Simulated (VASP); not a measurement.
Method: PBE GGA with D3 dispersion (Becke-Johnson damping), VASP's PBE PAW potentials (set 64) (plane waves; VASP 6.6.1).

Input for VASP

**KPOINTS**
```
K-points
0
gamma
  4 4 1
```

**INCAR**
```
SYSTEM  =  MoTe2 on Pt
PREC  =  Normal; ENCUT  =  350; LREAL  =  Auto
LASPH  =  T; SYMPREC  =  1E-4
EDIFF  =  1E-5; NELM  =  100; NELMIN  =  4
ALGO  =  Normal; LMAXMIX  =  6
ISMEAR  =  1; SIGMA  =  0.1
GGA  =  PE; IVDW  =  12
IBRION  =  2; NSW  =  120; ISIF  =  2
EDIFFG  =  -0.03
LWAVE  =  T; LCHARG  =  F
DIPOL  =  0.5 0.5 0.5
LDIPOL  =  T; IDIPOL  =  3
```

### POSCAR
```
MoTe2 on Pt
1.0
  7.0400000000   0.0000000000   0.0000000000
 -3.5200000000   6.0968190000   0.0000000000
  0.0000000000   0.0000000000  28.2913190000
Pt Te Mo
28 8 4
Direct
  0.0000000000   0.0000000000   0.2597124058
  0.1901374385   0.2375817512   0.3446282657
  0.2378004868   0.0481756265   0.4300109036
  0.0000000000   0.0000000000   0.5166113884
  0.1428268874   0.4284455739   0.2581466865
  0.3333330000   0.6666670000   0.3427765898
  0.3799147159   0.4756883362   0.4273101858
  0.1407946210   0.4301638353   0.5135526983
  0.2856186865   0.8571731126   0.2581466865
  0.4759369554   0.0951137240   0.3442394233
  0.5243116638   0.9042263797   0.4273101858
  0.2893692143   0.8592053790   0.5135526983
  0.4287018656   0.2854839876   0.2587883356
  0.6191767687   0.5240630446   0.3442394233
  0.6666670000   0.3333330000   0.4286786445
  0.4285700988   0.2874101437   0.5149439709
  0.5715544261   0.7143813135   0.2581466865
  0.7624182488   0.9525556872   0.3446282657
  0.8103751397   0.7621995132   0.4300109036
  0.5698361647   0.7106307857   0.5135526983
  0.7145160124   0.1432178779   0.2587883356
  0.9048862760   0.3808232313   0.3442394233
  0.9518243735   0.1896248603   0.4300109036
  0.7125898563   0.1411599551   0.5149439709
  0.8567821221   0.5712981344   0.2587883356
  0.0474443128   0.8098625615   0.3446282657
  0.0957736203   0.6200852841   0.4273101858
  0.8588400449   0.5714299012   0.5149439709
  0.5009731162   0.4981766887   0.7325582767
  0.4977021317   0.4975013709   0.6028712166
  0.5018233113   0.0027964276   0.7325582767
  0.5024986291   0.0002007608   0.6028712166
  0.9972035724   0.4990268838   0.7325582767
  0.9997992392   0.5022978683   0.6028712166
  0.0000000000   0.0000000000   0.7300311602
  0.0000000000   0.0000000000   0.6076166689
  0.6666670000   0.3333330000   0.6675139079
  0.6583024407   0.8289586014   0.6678377816
  0.1706571608   0.3416975593   0.6678377816
  0.1710413986   0.8293428392   0.6678377816
```

POTCAR, in this order: Pt Te Mo (PBE.64 set). Program: vasp_std.

Output of the run:

**OSZICAR**
```
...
DAV:   6    -0.235138746162E+03   -0.56930E-04   -0.34864E-04  1984   0.859E-02    0.125E-01
DAV:   7    -0.235138664923E+03    0.81239E-04   -0.12276E-04  1808   0.421E-02    0.691E-02
DAV:   8    -0.235138642958E+03    0.21965E-04   -0.29004E-05  1248   0.245E-02    0.465E-02
DAV:   9    -0.235138634054E+03    0.89040E-05   -0.15419E-05  1040   0.167E-02
   5 F= -.26040068E+03 E0= -.26039796E+03  d E =-.546272E-02
       N       E                     dE             d eps       ncg     rms          rms(c)
DAV:   1    -0.235125007605E+03    0.13635E-01   -0.22311E+00  1688   0.260E+00    0.377E-01
DAV:   2    -0.235128113014E+03   -0.31054E-02   -0.31922E-02  1880   0.433E-01    0.255E-01
DAV:   3    -0.235129935882E+03   -0.18229E-02   -0.56295E-03  2008   0.382E-01    0.442E-01
DAV:   4    -0.235132863703E+03   -0.29278E-02   -0.10738E-02  2245   0.601E-01    0.744E-01
DAV:   5    -0.235127801472E+03    0.50622E-02   -0.55691E-03  2288   0.401E-01    0.234E-01
DAV:   6    -0.235127562580E+03    0.23889E-03   -0.57563E-04  1976   0.104E-01    0.124E-01
DAV:   7    -0.235127670768E+03   -0.10819E-03   -0.46456E-04  1968   0.111E-01    0.133E-01
DAV:   8    -0.235127554557E+03    0.11621E-03   -0.21986E-04  1952   0.648E-02    0.735E-02
DAV:   9    -0.235127506643E+03    0.47914E-04   -0.91631E-05  1784   0.424E-02    0.209E-02
DAV:  10    -0.235127509610E+03   -0.29671E-05   -0.21814E-05  1064   0.155E-02
   6 F= -.26040523E+03 E0= -.26040251E+03  d E =-.454591E-02
       N       E                     dE             d eps       ncg     rms          rms(c)
DAV:   1    -0.235111717462E+03    0.15789E-01   -0.21710E+00  1688   0.257E+00    0.378E-01
DAV:   2    -0.235114710599E+03   -0.29931E-02   -0.31230E-02  1872   0.423E-01    0.253E-01
DAV:   3    -0.235115026904E+03   -0.31630E-03   -0.38942E-03  1912   0.267E-01    0.314E-01
DAV:   4    -0.235121103852E+03   -0.60769E-02   -0.95497E-03  2437   0.518E-01    0.848E-01
DAV:   5    -0.235114232417E+03    0.68714E-02   -0.65473E-03  2360   0.444E-01    0.143E-01
DAV:   6    -0.235114358112E+03   -0.12569E-03   -0.64008E-04  2016   0.145E-01    0.153E-01
DAV:   7    -0.235114318013E+03    0.40099E-04   -0.82217E-04  2064   0.159E-01    0.127E-01
DAV:   8    -0.235114198149E+03    0.11986E-03   -0.23162E-04  1824   0.592E-02    0.661E-02
DAV:   9    -0.235114159692E+03    0.38457E-04   -0.41016E-05  1296   0.311E-02    0.319E-02
DAV:  10    -0.235114161530E+03   -0.18382E-05   -0.21961E-05  1032   0.139E-02
   7 F= -.26040737E+03 E0= -.26040466E+03  d E =-.668088E-02
       N       E                     dE             d eps       ncg     rms          rms(c)
DAV:   1    -0.235096850078E+03    0.17310E-01   -0.32540E+00  1688   0.317E+00    0.466E-01
DAV:   2    -0.235101167135E+03   -0.43171E-02   -0.43993E-02  1869   0.511E-01    0.368E-01
DAV:   3    -0.235111079360E+03   -0.99122E-02   -0.13947E-02  2072   0.631E-01    0.103E+00
DAV:   4    -0.235106496078E+03    0.45833E-02   -0.28486E-02  2125   0.923E-01    0.805E-01
DAV:   5    -0.235100692659E+03    0.58034E-02   -0.45419E-03  2080   0.327E-01    0.267E-01
DAV:   6    -0.235100440532E+03    0.25213E-03   -0.14828E-03  2072   0.189E-01    0.168E-01
DAV:   7    -0.235100276528E+03    0.16400E-03   -0.10059E-03  2064   0.152E-01    0.946E-02
DAV:   8    -0.235100270263E+03    0.62653E-05   -0.18838E-04  2016   0.806E-02    0.735E-02
DAV:   9    -0.235100229856E+03    0.40407E-04   -0.52563E-05  1488   0.345E-02    0.506E-02
DAV:  10    -0.235100225845E+03    0.40117E-05   -0.23013E-05  1048   0.172E-02
   8 F= -.26041117E+03 E0= -.26040852E+03  d E =-.380369E-02
       N       E                     dE             d eps       ncg     rms          rms(c)
DAV:   1    -0.235091323684E+03    0.89062E-02   -0.78965E-01  1688   0.156E+00    0.226E-01
DAV:   2    -0.235093105446E+03   -0.17818E-02   -0.11172E-02  1888   0.296E-01    0.298E-01
DAV:   3    -0.235102439303E+03   -0.93339E-02   -0.16102E-02  2280   0.671E-01    0.103E+00
DAV:   4    -0.235092585615E+03    0.98537E-02   -0.65582E-03  2325   0.417E-01    0.227E-01
DAV:   5    -0.235092265529E+03    0.32009E-03   -0.57445E-04  2360   0.133E-01    0.143E-01
DAV:   6    -0.235092359395E+03   -0.93866E-04   -0.39577E-04  2032   0.103E-01    0.154E-01
DAV:   7    -0.235092169355E+03    0.19004E-03   -0.19970E-04  1992   0.766E-02    0.602E-02
DAV:   8    -0.235092170204E+03   -0.84887E-06   -0.87338E-05  1904   0.355E-02
   9 F= -.26041186E+03 E0= -.26040922E+03  d E =-.449883E-02
       N       E                     dE             d eps       ncg     rms          rms(c)
DAV:   1    -0.235089293100E+03    0.28763E-02   -0.81719E-02  1688   0.503E-01    0.735E-02
DAV:   2    -0.235089547914E+03   -0.25481E-03   -0.11395E-03  1904   0.110E-01    0.141E-01
DAV:   3    -0.235089779762E+03   -0.23185E-03   -0.10193E-03  2085   0.172E-01    0.198E-01
DAV:   4    -0.235089453839E+03    0.32592E-03   -0.69211E-04  1888   0.132E-01    0.106E-01
DAV:   5    -0.235089435564E+03    0.18275E-04   -0.59571E-05  1568   0.414E-02    0.786E-02
DAV:   6    -0.235089384310E+03    0.51254E-04   -0.65513E-05  1376   0.452E-02    0.245E-02
DAV:   7    -0.235089383867E+03    0.44292E-06   -0.16633E-05  1112   0.190E-02
  10 F= -.26041190E+03 E0= -.26040929E+03  d E =-.453128E-02
       N       E                     dE             d eps       ncg     rms          rms(c)
DAV:   1    -0.235075915408E+03    0.13469E-01   -0.21562E+00  1688   0.260E+00    0.366E-01
DAV:   2    -0.235082150784E+03   -0.62354E-02   -0.29392E-02  1904   0.527E-01    0.693E-01
DAV:   3    -0.235089424103E+03   -0.72733E-02   -0.27721E-02  2117   0.875E-01    0.104E+00
DAV:   4    -0.235079388039E+03    0.10036E-01   -0.17895E-02  2189   0.707E-01    0.410E-01
DAV:   5    -0.235079026740E+03    0.36130E-03   -0.13403E-03  2016   0.136E-01    0.308E-01
DAV:   6    -0.235078235715E+03    0.79103E-03   -0.10891E-03  2216   0.197E-01    0.160E-01
DAV:   7    -0.235078068325E+03    0.16739E-03   -0.39844E-04  1989   0.850E-02    0.646E-02
DAV:   8    -0.235078106214E+03   -0.37889E-04   -0.16360E-04  1976   0.530E-02    0.554E-02
DAV:   9    -0.235078082637E+03    0.23577E-04   -0.52623E-05  1560   0.307E-02    0.332E-02
DAV:  10    -0.235078084198E+03   -0.15605E-05   -0.10736E-05   984   0.136E-02
  11 F= -.26041321E+03 E0= -.26041079E+03  d E =-.131024E-02
       N       E                     dE             d eps       ncg     rms          rms(c)
DAV:   1    -0.235077866664E+03    0.21597E-03   -0.61789E-04  1691   0.464E-02    0.243E-02
DAV:   2    -0.235078367810E+03   -0.50115E-03   -0.54301E-04  1888   0.117E-01    0.229E-01
DAV:   3    -0.235077880189E+03    0.48762E-03   -0.61098E-04  1789   0.132E-01    0.437E-02
DAV:   4    -0.235077867637E+03    0.12551E-04   -0.34011E-05  1272   0.336E-02    0.173E-02
DAV:   5    -0.235077867775E+03   -0.13798E-06   -0.71061E-06  1000   0.132E-02
  12 F= -.26041321E+03 E0= -.26041080E+03  d E =-.130932E-02
       N       E                     dE             d eps       ncg     rms          rms(c)
DAV:   1    -0.235072439876E+03    0.54278E-02   -0.79542E-01  1688   0.157E+00    0.282E-01
DAV:   2    -0.235073797657E+03   -0.13578E-02   -0.12471E-02  1912   0.268E-01    0.219E-01
DAV:   3    -0.235089221151E+03   -0.15423E-01   -0.20521E-02  2549   0.716E-01    0.127E+00
DAV:   4    -0.235073457506E+03    0.15764E-01   -0.17187E-02  2621   0.667E-01    0.129E-01
DAV:   5    -0.235073511675E+03   -0.54169E-04   -0.76553E-04  1909   0.135E-01    0.125E-01
DAV:   6    -0.235073445219E+03    0.66456E-04   -0.37684E-04  2096   0.107E-01    0.807E-02
DAV:   7    -0.235073393039E+03    0.52179E-04   -0.14721E-04  1925   0.540E-02    0.336E-02
DAV:   8    -0.235073405280E+03   -0.12241E-04   -0.56914E-05  1704   0.303E-02    0.317E-02
DAV:   9    -0.235073401027E+03    0.42534E-05   -0.15086E-05  1024   0.180E-02
  13 F= -.26041397E+03 E0= -.26041168E+03  d E =-.768511E-03
```

**OUTCAR**
```
------------------------ aborting loop because EDIFF is reached ----------------------------------------
 Edisp (eV)  -25.34057
  FORCE on cell =-STRESS in cart. coord.  units (eV):
  Direction    XX          YY          ZZ          XY          YZ          ZX
  --------------------------------------------------------------------------------------
  Total      33.02911    33.02912    -1.92332     0.00001    -0.00000     0.00000
  in kB      43.57911    43.57911    -2.53766     0.00002    -0.00000     0.00000
  external pressure =       28.21 kB  Pullay stress =        0.00 kB
  volume of cell :     1214.31
      direct lattice vectors                 reciprocal lattice vectors
     7.040000000  0.000000000  0.000000000     0.142045455  0.082009979  0.000000000
    -3.520000000  6.096819000  0.000000000     0.000000000  0.164019959  0.000000000
     0.000000000  0.000000000 28.291319000     0.000000000  0.000000000  0.035346532
 POSITION                                       TOTAL-FORCE (eV/Angst)
 -----------------------------------------------------------------------------------
     -3.52000      6.09682      7.42348        -0.000000      0.000000     -0.009023
      0.50095      1.45136      9.77093        -0.000762      0.001336     -0.013128
      1.50596      0.29545     12.16831         0.002349     -0.000902      0.003422
      0.00000      0.00000     14.59382        -0.000000      0.000000      0.010543
     -0.50128      2.61437      7.31023        -0.001100     -0.002801     -0.011217
     -0.00000      4.06455      9.69951        -0.000000      0.000000     -0.017040
      1.00030      2.90059     12.09189        -0.003043      0.000510      0.011388
     -0.52420      2.62375     14.51963         0.000603     -0.006981      0.011783
     -1.00525      5.22376      7.31023        -0.001876      0.002353     -0.011217
      3.01714      0.57883      9.76083         0.001671     -0.006163     -0.003594
      0.50787      5.51281     12.09189         0.001080     -0.002890      0.011388
     -0.98567      5.23891     14.51963        -0.006347      0.002968      0.011783
      2.01465      1.73998      7.36611        -0.002425     -0.000490      0.005259
      2.51271      3.19448      9.76083        -0.006173      0.001634     -0.003594
      3.52000      2.03227     12.15067        -0.000000      0.000000      0.020427
      2.00352      1.75060     14.56976        -0.008009     -0.007263      0.007483
      1.50653      4.35551      7.31023         0.002976      0.000448     -0.011217
      2.01261      5.80497      9.77093        -0.000776     -0.001328     -0.013128
      3.02289      4.64490     12.16831        -0.001956     -0.001584      0.003422
      1.50986      4.33098     14.51963         0.005744      0.004012      0.011783
      4.52581      0.87475      7.36611         0.001637     -0.001855      0.005259
      5.03015      2.32351      9.76083         0.004502      0.004529     -0.003594
      6.03115      1.15647     12.16831        -0.000394      0.002486      0.003422
      4.52218      0.85980     14.56976         0.010294     -0.003305      0.007483
      4.01954      3.48210      7.36611         0.000788      0.002346      0.005259
     -2.51356      4.93730      9.77093         0.001538     -0.000008     -0.013128
     -1.50817      3.78024     12.09189         0.001963      0.002381      0.011388
      4.03430      3.48642     14.56976        -0.002285      0.010568      0.007483
      1.76479      3.03972     20.67723        -0.005815      0.008512      0.007075
      1.75623      3.02921     17.03254        -0.008649     -0.002592     -0.010630
      3.52512      0.00849     20.67723        -0.004464     -0.009292      0.007075
      3.53851      0.00634     17.03254         0.006569     -0.006194     -0.010630
      5.27008      3.04860     20.67723         0.010279      0.000780      0.007075
      5.26526      3.06127     17.03254         0.002080      0.008786     -0.010630
     -3.52000      6.09682     20.64230        -0.000000      0.000000     -0.009623
     -3.52000      6.09682     17.16920        -0.000000      0.000000      0.029886
      3.52000      2.03227     18.85807        -0.000000      0.000000      0.004849
      1.72632      5.05812     18.86708        -0.000729      0.005301     -0.017848
     -0.00269      2.07273     18.86708         0.004955     -0.002019     -0.017848
     -1.72362      5.06279     18.86708        -0.004226     -0.003282     -0.017848
 -----------------------------------------------------------------------------------
    total drift:                               -0.000622      0.000339     -0.002020
  FREE ENERGIE OF THE ION-ELECTRON SYSTEM (eV)
  ---------------------------------------------------
  free  energy   TOTEN  =      -260.4139747793 eV

  energy  without entropy=     -260.4071019939  energy(sigma->0) =     -260.41168385

 reached required accuracy - stopping structural energy minimisation
```
(Selected blocks of OUTCAR.)

CONTCAR:
```
MoTe2 on Pt
   1.00000000000000
     7.0400000000000000    0.0000000000000000    0.0000000000000000
    -3.5200000000000000    6.0968190000000000    0.0000000000000000
     0.0000000000000000    0.0000000000000000   28.2913190000000014
  Pt              Te              Mo
    28     8     4
Direct
     0.0000000000000000    1.0000000000000000    0.2623942661609768
     0.1901840047552923    0.2380525385075631    0.3453686103643868
     0.2381442046837830    0.0484602376605414    0.4301075518248130
     0.0000000000000000    0.0000000000000000    0.5158410338582826
     0.1431990876129917    0.4288085707434308    0.2583912038981189
     0.3333330000000032    0.6666669999999968    0.3428439225356071
     0.3799652868506770    0.4757545441134959    0.4274063845541617
     0.1407141348807505    0.4303476771224198    0.5132186925040866
     0.2856094831304390    0.8568009123870084    0.2583912038981189
     0.4760410309334610    0.0949396025437922    0.3450115826506757
     0.5242454558865042    0.9042107427371811    0.4274063845541617
     0.2896335422416694    0.8592858651192496    0.5132186925040866
     0.4288667402818906    0.2853906775145582    0.2603664301626448
     0.6188985717103329    0.5239589690665390    0.3450115826506757
     0.6666669999999968    0.3333330000000032    0.4294840471527324
     0.4281579325236857    0.2871330043923043    0.5149905235946549
     0.5711914292565691    0.7143905168695609    0.2583912038981189
     0.7619474614924369    0.9521314661477204    0.3453686103643868
     0.8103160329767585    0.7618557953162169    0.4301075518248130
     0.5696523228775801    0.7103664577583305    0.5132186925040866
     0.7146093224854417    0.1434760626673376    0.2603664301626448
     0.9050603974562078    0.3811014282896670    0.3450115826506757
     0.9515397623394587    0.1896839670232416    0.4301075518248130
     0.7128669956076957    0.1410249281313815    0.5149905235946549
     0.8565239373326623    0.5711332597181095    0.2603664301626448
     0.0478685338522797    0.8098159952447076    0.3453686103643868
     0.0957892572628189    0.6200347131493228    0.4274063845541617
     0.8589750718686185    0.5718420674763143    0.5149905235946549
     0.4999686591342322    0.4985754207139613    0.7308682059165084
     0.4978905467815439    0.4968513896944336    0.6020411588080660
     0.5014245792860387    0.0013932385202725    0.7308682059165084
     0.5031486103055663    0.0010391570871031    0.6020411588080660
     0.9986067614797274    0.5000313408657678    0.7308682059165084
     0.9989608429128969    0.5021094532184562    0.6020411588080660
     0.0000000000000000    1.0000000000000000    0.7296336556832190
     0.0000000000000000    1.0000000000000000    0.6068716903374558
     0.6666669999999968    0.3333330000000032    0.6665672380650385
     0.6600316688277683    0.8296326871476274    0.6668857042241247
     0.1696020184198583    0.3399683311722317    0.6668857042241247
     0.1703673128523727    0.8303979815801416    0.6668857042241247
```

The cell is a stack of two materials, a 2H-MoTe2 layer and an fcc Pt slab, on one in-plane lattice. The lattice is held fixed at that of MoTe2, so the Pt is strongly compressed in plane (neighbours 2.66 Å apart, clearly shorter than in bulk Pt). This is why a large in-plane stress remains after the atoms have relaxed, and the Pt here doesn't stand for an unstrained contact.
